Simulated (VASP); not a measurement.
Computed with TPSS meta-GGA, VASP's PBE PAW potentials (set 64) (plane waves; VASP).

The input files of a VASP run:

INCAR:
```
SYSTEM = SrTe
PREC = Accurate
ENCUT = 520
EDIFF = 1E-7
NELM = 100
ALGO = Normal
LREAL = .FALSE.
LASPH = .TRUE.
ISMEAR = 0
SIGMA = 0.05
METAGGA = TPSS
LMIXTAU = .TRUE.
LMAXMIX = 4
LWAVE = .FALSE.
LCHARG = .FALSE.
ISIF = 2
```

File POSCAR:
```
SrTe
1
    0.0000000000     3.3918371293     3.3918371293
    3.3918371293     0.0000000000     3.3918371293
    3.3918371293     3.3918371293     0.0000000000
Sr Te
1 1
Direct
  0.0000000000   0.0000000000   0.0000000000
  0.5000000000   0.5000000000   0.5000000000
```

KPOINTS:
```
Regular mesh
0
gamma
  7 7 7
```

POTCAR, in this order: Sr_sv Te (PBE.64 set). Program: vasp_std.

The run wrote:

### OUTCAR
```
 ion  position               nearest neighbor table
   1  0.000  0.000  0.000-   2 3.39   2 3.39   2 3.39   2 3.39   2 3.39   2 3.39
   2  0.500  0.500  0.500-   1 3.39   1 3.39   1 3.39   1 3.39   1 3.39   1 3.39
  LATTYP: Found a face centered cubic cell.
 ALAT       =     6.7836742586
 Subroutine PRICEL returns:
 Original cell was already a primitive cell.
 Subroutine GETGRP returns: Found 48 space group operations
The static configuration has the point symmetry O_h .
The dynamic configuration has the point symmetry O_h .
 Subroutine INISYM returns: Found 48 space group operations
 Subroutine IBZKPT returns following result:
 Found     20 irreducible k-points:

 Following reciprocal coordinates:
            Coordinates               Weight
  0.000000  0.000000  0.000000      1.000000
  0.142857  0.000000  0.000000      8.000000
  0.285714  0.000000  0.000000      8.000000
  0.428571  0.000000  0.000000      8.000000
  0.142857  0.142857  0.000000      6.000000
  0.285714  0.142857  0.000000     24.000000
  0.428571  0.142857  0.000000     24.000000
 -0.428571  0.142857  0.000000     24.000000
 -0.285714  0.142857  0.000000     24.000000
...
```

OSZICAR:
```
       N       E                     dE             d eps       ncg     rms          rms(c)
DAV:   1     0.854846436892E+02    0.85485E+02   -0.69956E+03   480   0.121E+03
DAV:   2    -0.395871751982E+01   -0.89443E+02   -0.83522E+02   588   0.304E+02
DAV:   3    -0.101279234074E+02   -0.61692E+01   -0.61276E+01   628   0.692E+01
DAV:   4    -0.103060660972E+02   -0.17814E+00   -0.17793E+00   728   0.134E+01
DAV:   5    -0.103101160859E+02   -0.40500E-02   -0.40497E-02   636   0.140E+00    0.793E+01
DAV:   6    -0.244858236160E+02   -0.14176E+02   -0.34427E+01   548   0.667E+01    0.156E+01
DAV:   7    -0.250638049166E+02   -0.57798E+00   -0.22354E+00   788   0.151E+01    0.134E+01
DAV:   8    -0.250444306765E+02    0.19374E-01   -0.74956E-02   544   0.324E+00    0.794E+00
DAV:   9    -0.250665878441E+02   -0.22157E-01   -0.26768E-01   524   0.526E+00    0.918E-01
DAV:  10    -0.250427858534E+02    0.23802E-01   -0.10940E-02   580   0.114E+00    0.834E-01
DAV:  11    -0.250345617815E+02    0.82241E-02   -0.44033E-03   520   0.837E-01    0.123E+00
DAV:  12    -0.250765315529E+02   -0.41970E-01   -0.56109E-02   480   0.300E+00    0.271E-01
DAV:  13    -0.250762637146E+02    0.26784E-03   -0.14879E-03   620   0.431E-01    0.226E-01
DAV:  14    -0.250765722326E+02   -0.30852E-03   -0.46325E-04   664   0.196E-01    0.205E-01
DAV:  15    -0.250765330146E+02    0.39218E-04   -0.10711E-04   628   0.929E-02    0.110E-01
DAV:  16    -0.250766093664E+02   -0.76352E-04   -0.73374E-05   532   0.973E-02    0.608E-02
DAV:  17    -0.250766349900E+02   -0.25624E-04   -0.59617E-05   540   0.761E-02    0.264E-02
DAV:  18    -0.250766554976E+02   -0.20508E-04   -0.13986E-05   628   0.463E-02    0.192E-02
DAV:  19    -0.250766548562E+02    0.64144E-06   -0.21702E-06   584   0.213E-02    0.941E-03
DAV:  20    -0.250766569735E+02   -0.21173E-05   -0.14347E-06   628   0.137E-02    0.532E-03
DAV:  21    -0.250766566370E+02    0.33651E-06   -0.17946E-07   564   0.617E-03    0.371E-03
DAV:  22    -0.250766567826E+02   -0.14563E-06   -0.18616E-07   572   0.387E-03    0.461E-04
DAV:  23    -0.250766566746E+02    0.10798E-06   -0.56129E-09   328   0.863E-04    0.272E-04
DAV:  24    -0.250766566620E+02    0.12606E-07   -0.23709E-09   328   0.436E-04
   1 F= -.25076657E+02 E0= -.25076657E+02  d E =-.146752E-21
```

OUTCAR:
```
------------------------ aborting loop because EDIFF is reached ----------------------------------------
  FORCE on cell =-STRESS in cart. coord.  units (eV):
  Direction    XX          YY          ZZ          XY          YZ          ZX
  --------------------------------------------------------------------------------------
  Total       -0.4453188     -0.4453188     -0.4453188     -0.0000000     -0.0000000      0.0000000
  in kB       -9.1421142     -9.1421142     -9.1421142     -0.0000000     -0.0000000      0.0000000
  external PRESSURE =      -9.1421142 kB  Pullay stress =       0.0000000 kB
  volume of cell :       78.04
      direct lattice vectors                 reciprocal lattice vectors
     0.000000000  3.391837129  3.391837129    -0.147412739  0.147412739  0.147412739
     3.391837129  0.000000000  3.391837129     0.147412739 -0.147412739  0.147412739
     3.391837129  3.391837129  0.000000000     0.147412739  0.147412739 -0.147412739
 POSITION                                       TOTAL-FORCE (eV/Angst)
 -----------------------------------------------------------------------------------
      0.00000      0.00000      0.00000        -0.000000      0.000000     -0.000000
      3.39184      3.39184      3.39184         0.000000     -0.000000      0.000000
 -----------------------------------------------------------------------------------
    total drift:                                0.000000      0.000000      0.000000
  FREE ENERGIE OF THE ION-ELECTRON SYSTEM (eV)
  ---------------------------------------------------
  free  energy   TOTEN  =       -25.0766566620 eV

  energy  without entropy=      -25.0766566620  energy(sigma->0) =      -25.07665666
```
(Selected blocks of OUTCAR.)

OUTCAR:
```
 val. band max:        2.3777703070   @ k =   0.0000   0.0000   0.0000

 cond. band min:       4.3236962127   @ k =   0.4286   0.4286   0.0000


 Fermi energy:         2.7016764495

 k-point     1 :       0.0000    0.0000    0.0000
  band No.  band energies     occupation
      1     -32.8733      2.00000
      2     -14.6145      2.00000
      3     -14.6145      2.00000
      4     -14.6145      2.00000
      5      -7.5406      2.00000
      6       2.3778      2.00000
      7       2.3778      2.00000
      8       2.3778      2.00000
      9       5.2059      0.00000
     10       5.8584      0.00000
     11       5.8584      0.00000
     12       5.8584      0.00000

 k-point     2 :       0.1429    0.0000    0.0000
  band No.  band energies     occupation
      1     -32.8727      2.00000
      2     -14.6332      2.00000
      3     -14.6153      2.00000
      4     -14.6153      2.00000
      5      -7.4435      2.00000
      6       1.6039      2.00000
      7       2.1308      2.00000
      8       2.1308      2.00000
      9       5.6198      0.00000
     10       6.1157      0.00000
     11       6.1157      0.00000
     12       6.3490      0.00000

 k-point     3 :       0.2857    0.0000    0.0000
  band No.  band energies     occupation
      1     -32.8713      2.00000
      2     -14.6745      2.00000
      3     -14.6173      2.00000
      4     -14.6173      2.00000
      5      -7.2124      2.00000
      6       0.4796      2.00000
      7       1.6965      2.00000
      8       1.6965      2.00000
      9       5.7578      0.00000
     10       6.7616      0.00000
     11       6.7616      0.00000
     12       7.7667      0.00000

 k-point     4 :       0.4286    0.0000    0.0000
  band No.  band energies     occupation
      1     -32.8703      2.00000
      2     -14.7069      2.00000
      3     -14.6189      2.00000
      4     -14.6189      2.00000
      5      -7.0112      2.00000
      6      -0.2124      2.00000
...
```

Unless said otherwise, spin-orbit coupling is left out, though it shifts the bands of the heavy elements here.

The compound is SrTe in the rock salt structure. This cell is one point of a volume scan, at 1.03 of the reference volume.
